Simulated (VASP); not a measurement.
These are PBE GGA, VASP's PBE PAW potentials (set 64) (plane waves; VASP) values and carry that method's errors.

Input for VASP

**INCAR**
```
SYSTEM = LaH2
PREC = Accurate
ENCUT = 450
EDIFF = 1E-6
NELM = 100
ALGO = Normal
LREAL = .FALSE.
LASPH = .TRUE.
ISMEAR = 1
SIGMA = 0.1
GGA = PE
LMAXMIX = 6
LWAVE = .FALSE.
LCHARG = .FALSE.
ISIF = 2
```

**KPOINTS**
```
Automatic mesh
0
Gamma
9 9 9
0 0 0
```

**POSCAR**
```
LaH2
1.0
  0.0000000000   2.8281700000   2.8281700000
  2.8281700000   0.0000000000   2.8281700000
  2.8281700000   2.8281700000   0.0000000000
La H
1 2
direct
  0.0000000000   0.0000000000   0.0000000000
  0.7500000000   0.7500000000   0.7500000000
  0.2500000000   0.2500000000   0.2500000000
```

POTCAR, in this order: La H (PBE.64 set). Program: vasp_std.

Output of the run:

OSZICAR:
```
       N       E                     dE             d eps       ncg     rms          rms(c)
DAV:   1     0.109358640975E+03    0.10936E+03   -0.42465E+03   700   0.146E+03
DAV:   2    -0.666762579788E+01   -0.11603E+03   -0.11369E+03  1108   0.234E+02
DAV:   3    -0.137492671741E+02   -0.70816E+01   -0.69405E+01   920   0.941E+01
DAV:   4    -0.142064115673E+02   -0.45714E+00   -0.45646E+00  1368   0.205E+01
DAV:   5    -0.142224959505E+02   -0.16084E-01   -0.16080E-01  1264   0.322E+00    0.496E+00
DAV:   6    -0.136837552318E+02    0.53874E+00   -0.77564E-01  1268   0.621E+00    0.248E+00
DAV:   7    -0.135521306774E+02    0.13162E+00   -0.59833E-01  1152   0.517E+00    0.639E-01
DAV:   8    -0.135558135206E+02   -0.36828E-02   -0.24983E-02  1320   0.197E+00    0.223E-01
DAV:   9    -0.135559742860E+02   -0.16077E-03   -0.23121E-03  1336   0.612E-01    0.779E-02
DAV:  10    -0.135559080331E+02    0.66253E-04   -0.56249E-04  1192   0.202E-01    0.141E-02
DAV:  11    -0.135559087119E+02   -0.67876E-06   -0.11763E-05  1320   0.326E-02    0.478E-03
DAV:  12    -0.135559077608E+02    0.95104E-06   -0.37982E-06  1336   0.197E-02
   1 F= -.13555908E+02 E0= -.13555524E+02  d E =-.115234E-02
```

OUTCAR:
```
------------------------ aborting loop because EDIFF is reached ----------------------------------------
  FORCE on cell =-STRESS in cart. coord.  units (eV):
  Direction    XX          YY          ZZ          XY          YZ          ZX
  --------------------------------------------------------------------------------------
  Total       -0.0417541     -0.0417541     -0.0417541      0.0000000     -0.0000000      0.0000000
  in kB       -1.4786436     -1.4786436     -1.4786436      0.0000000     -0.0000000      0.0000000
  external PRESSURE =      -1.4786436 kB  Pullay stress =       0.0000000 kB
  volume of cell :       45.24
      direct lattice vectors                 reciprocal lattice vectors
     0.000000000  2.828170000  2.828170000    -0.176792767  0.176792767  0.176792767
     2.828170000  0.000000000  2.828170000     0.176792767 -0.176792767  0.176792767
     2.828170000  2.828170000  0.000000000     0.176792767  0.176792767 -0.176792767
 POSITION                                       TOTAL-FORCE (eV/Angst)
 -----------------------------------------------------------------------------------
      0.00000      0.00000      0.00000        -0.000000     -0.000000     -0.000000
      4.24226      4.24226      4.24226        -0.000000     -0.000000     -0.000000
      1.41409      1.41409      1.41409         0.000000      0.000000      0.000000
 -----------------------------------------------------------------------------------
    total drift:                               -0.000000     -0.000000      0.000000
  FREE ENERGIE OF THE ION-ELECTRON SYSTEM (eV)
  ---------------------------------------------------
  free  energy   TOTEN  =       -13.5559077608 eV

  energy  without entropy=      -13.5547554179  energy(sigma->0) =      -13.55552365
```
(Selected blocks of OUTCAR.)

The structure comes from a computed database's LaH2 entry (Fm-3m); how it stands against other phases isn't given here. The cell was not relaxed at this level. The run is one of a series of settings (ENCUT = 450 against the base run), some of them coarse on purpose. The electron count is odd and the run is not spin-polarised, which forces a metal.
